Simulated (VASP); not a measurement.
# Si in VASP: single point with PBE

Aim: the single point of Si with PBE.

All numbers are computed with VASP 6.6.1; they aren't measurements. Logs are shortened: lines on timing, memory, paths and dates and some standing lists are left out, and cuts for length are marked.

## 1. The cell of the first run

The typed cell holds 8 atoms: a = 4.588 Å, b = 4.946 Å, c = 5.394 Å, α = 89.97°, β = 90.00°, γ = 90.00°.

## 2. Single point, PBE

Input file INCAR:

```
PREC = Accurate ; ENCUT = 520
EDIFF = 1E-6 ; ISMEAR = 0
SIGMA = 0.2 ; LREAL = False
LASPH = True ; NELM = 60
ALGO = Normal ; ISIF = 2
LWAVE = False ; LCHARG = True
GGA = PE ; LELF = True
LVHAR = True ; NBANDS = 26
```

Input file KPOINTS:

```
Automatic mesh
0
Gamma
  4 4 4
```

Input file POSCAR:

```
Si
1.0
   -0.0004275597     -0.0056189404      4.5883155634
    4.9464846864      0.0029144291      0.0006558969
   -0.0001394259      5.3937220082      0.0067513942
Si
8
Direct
    0.2503032595      0.2500688417      0.1639955485
    0.7502656639      0.2500425417      0.3359041243
    0.2502992909      0.2499124333      0.6640716896
    0.7502651506      0.2499683300      0.8360132563
    0.2497144621      0.7500616953      0.0859491914
    0.7497141952      0.7500417812      0.4140605184
    0.2497170130      0.7499138968      0.5859814804
    0.7497209648      0.7499904801      0.9140241912
```

Potentials or basis: VASP PAW PBE potentials, release 64 (Si).

Launch:

```console
> cat potpaw_PBE.64/Si/POTCAR > POTCAR
> mpirun -np 1 vasp_std > vasp.out
```

OUTCAR:

```text
PREC = Accurate
   ENCUT = 520
   EDIFF = 1E-6
   ISMEAR = 0
   LREAL = False
   LASPH = True
   NELM = 60
   ISIF = 2
   GGA = PE

 ion  position               nearest neighbor table
   1  0.250  0.250  0.164-   2 2.47   2 2.47   5 2.51   5 2.51   3 2.70   3 2.70   4 2.90   4 2.90

   2  0.750  0.250  0.336-   1 2.47   1 2.47   6 2.51   6 2.51   4 2.70   4 2.70   3 2.90   3 2.90

   3  0.250  0.250  0.664-   4 2.47   4 2.47   7 2.51   7 2.51   1 2.70   1 2.70   2 2.90   2 2.90
[... 7 lines left out ...]
   7  0.250  0.750  0.586-   6 2.47   6 2.47   3 2.51   3 2.51   5 2.70   5 2.70   8 2.90   8 2.90

   8  0.750  0.750  0.914-   5 2.47   5 2.47   4 2.51   4 2.51   6 2.70   6 2.70   7 2.90   7 2.90

  LATTYP: Found a simple monoclinic cell.
 ALAT       =     7.3164153531
 B/A-ratio  =     0.6271266464
 C/A-ratio  =     1.6216870843
 COS(beta)  =    -0.9515991474

  Lattice vectors:

 A1 = (  -4.9466241123,   5.3908075791,   0.0060954973)
 A2 = (   0.0004275597,   0.0056189404,  -4.5883155634)
 A3 = (   4.9467635382, -10.7845295873,  -0.0128468915)

Analysis of symmetry for initial positions (statically):
=====================================================================
 Subroutine PRICEL returns:
 Original cell was already a primitive cell.

 Routine SETGRP: Setting up the symmetry group for a
 simple monoclinic supercell.

 Subroutine GETGRP returns: Found  1 space group operations
 (whereof  1 operations were pure point group operations)
 out of a pool of  4 trial point group operations.

The static configuration has the point symmetry C_1 .

Analysis of symmetry for dynamics (positions and initial velocities):
=====================================================================
 Subroutine PRICEL returns:
 Original cell was already a primitive cell.

 Routine SETGRP: Setting up the symmetry group for a
 simple monoclinic supercell.

 Subroutine GETGRP returns: Found  1 space group operations
 (whereof  1 operations were pure point group operations)
 out of a pool of  4 trial point group operations.

The dynamic configuration has the point symmetry C_1 .

 Subroutine INISYM returns: Found  1 space group operations
 (whereof  1 operations are pure point group operations),
 and found     1 'primitive' translations

----------------------------------------------------------------------------------------

[... 109 lines left out ...]
   NFREE  =      0    steps in history (QN), initial steepest desc. (CG)
   ISIF   =      2    stress and relaxation
   ISYM   =      2    0-nonsym 1-usesym 2-fastsym
   POTIM  = 0.5000    time-step for ionic-motion
   TEBEG  =    0.0;   TEEND  =   0.0 temperature during run
   PSTRESS=    0.0 pullay stress
   NELECT =      32.0000    total number of electrons
   NUPDOWN=      -1.0000    fix difference up-down
   EMIN   =  10.00;   EMAX   =-10.00  energy-range for DOS
   EFERMI =   0.00;   METHOD = LEGACY
   ISMEAR =     0;   SIGMA  =   0.20  broadening in eV -4-tet -1-fermi 0-gaus
   EFERMI_NEDOS =   21; number of points for ismear=-14 and -15
   IALGO  =     38    algorithm
   IMIX   =      4    mixing-type and parameters
     AMIX     =   0.40;   BMIX     =  1.00
     AMIX_MAG =   1.60;   BMIX_MAG =  1.00
  volume/ion in A,a.u.               =      15.30       103.26
  Fermi-wavevector in a.u.,A,eV,Ry     =   1.046755  1.978080 14.907853  1.095696
  Thomas-Fermi vector in A             =   2.181607
   LORBIT       =      0    0 simple, 1 ext, 2 COOP (PROOUT), +10 PAW based schemes
   GGA     = PE    functional components
   LHFCALC =     F    Hartree Fock is set to
   AEXX    =    0.0000 exact exchange contribution
   IVDW    =     0    specifies the selected vdW correction
   LEPSILON=     F    determine dielectric tensor
   LRPA    =     F    only Hartree local field effects (RPA)
 non-spin polarized calculation
 Gauss-broadening in eV      SIGMA  =   0.20
  energy-cutoff  :      520.00
  volume of cell :      122.42
 maximum number of plane-waves:      3324
 NGX is ok and might be reduce to    36
   NGX = 17   NGY = 19   NGZ = 21

 number of electron      32.0000001 magnetization

 Free energy of the ion-electron system (eV)
  ---------------------------------------------------
  ext. energy  EPLUGINS =         0.00000000
  ---------------------------------------------------
  free energy    TOTEN  =       -41.11069030 eV

  energy without entropy =      -41.06062720  energy(sigma->0) =      -41.08565875

 E-fermi :   9.2795     XC(G=0): -10.8915

 val. band max:        9.2589346024   @ k =   0.5000   0.2500   0.2500
 cond. band min:       9.2926217996   @ k =   0.5000   0.0000   0.2500
 fundamental gap:      0.0336871972
 Fermi energy:         9.2794929781

 k-point     1 :       0.0000    0.0000    0.0000
  band No.  band energies     occupation
      1      -4.6111      2.00000
      2       0.2302      2.00000
      3       0.2303      2.00000
      4       0.2717      2.00000
      5       1.6971      2.00000
      6       2.2579      2.00000
[... 685 lines left out ...]
     25      13.6319      0.00000
     26      14.6484      0.00000

 [... further k-points ...]

------------------------ aborting loop because EDIFF is reached ----------------------------------------

  FORCE on cell =-STRESS in cart. coord.  units (eV):
  Direction    XX          YY          ZZ          XY          YZ          ZX
  --------------------------------------------------------------------------------------
  -------------------------------------------------------------------------------------
  Total       -0.0365694      0.0111690     -0.0784559     -0.0138159     -0.0003405     -0.0025778
  in kB       -0.4786183      0.1461793     -1.0268260     -0.1808223     -0.0044570     -0.0337384
  external PRESSURE =      -0.4530883 kB  Pullay stress =       0.0000000 kB

 VOLUME and BASIS-vectors are now :
 -----------------------------------------------------------------------------
  energy-cutoff  :      520.00
  volume of cell :      122.42
      direct lattice vectors                 reciprocal lattice vectors
    -0.000427560 -0.005618940  4.588315563    -0.000028738 -0.000272805  0.217944568
     4.946484686  0.002914429  0.000655897     0.202163766  0.000005202  0.000018845
    -0.000139426  5.393722008  0.006751394    -0.000109267  0.185400443  0.000227035

 POSITION                                       TOTAL-FORCE (eV/Angst)
 -----------------------------------------------------------------------------------
      1.23683      0.88387      1.14974        -0.000360      0.003301     -0.003420
      1.23646      1.80829      3.44489        -0.000798     -0.001731     -0.001567
      1.23599      3.58114      1.15310         0.001286      0.002221     -0.003298
      1.23603      4.50574      3.44826         0.000378     -0.003615     -0.001647
      3.71005      0.46437      1.14684        -0.000877     -0.002364      0.002640
      3.70969      2.23130      3.44321         0.000026      0.002542      0.002603
      3.70925      3.16140      1.15023         0.000321     -0.003123      0.002389
      3.70937      4.92797      3.44662         0.000024      0.002769      0.002299
 -----------------------------------------------------------------------------------
    total drift:                               -0.000000      0.000000      0.000000

  FREE ENERGIE OF THE ION-ELECTRON SYSTEM (eV)
  ---------------------------------------------------
  free  energy   TOTEN  =       -41.1106902979 eV

  energy  without entropy=      -41.0606271991  energy(sigma->0) =      -41.08565875
```

It took 28 s on 1 thread of Intel Xeon 6975P-C (Granite Rapids), shared host; peak memory 0.25 GiB.

What came out:

```
Free energy            : -41.1107 eV
Pressure               : 0.0 GPa
Largest force          : 0.005 eV/Å
Band gap on the k mesh : zero (band 16 reaches 10.01 eV, above the bottom of band 17 at 7.21 eV)
```

Forces on the atoms (eV/Å):
```
Si   0.000  0.003 -0.003
Si  -0.001 -0.002 -0.002
Si   0.001  0.002 -0.003
Si   0.000 -0.004 -0.002
Si  -0.001 -0.002  0.003
Si   0.000  0.003  0.003
Si   0.000 -0.003  0.002
Si   0.000  0.003  0.002
```

Stress tensor (GPa, compression positive):
```
-0.05 -0.02  0.00
-0.02  0.01  0.00
 0.00  0.00 -0.10
```
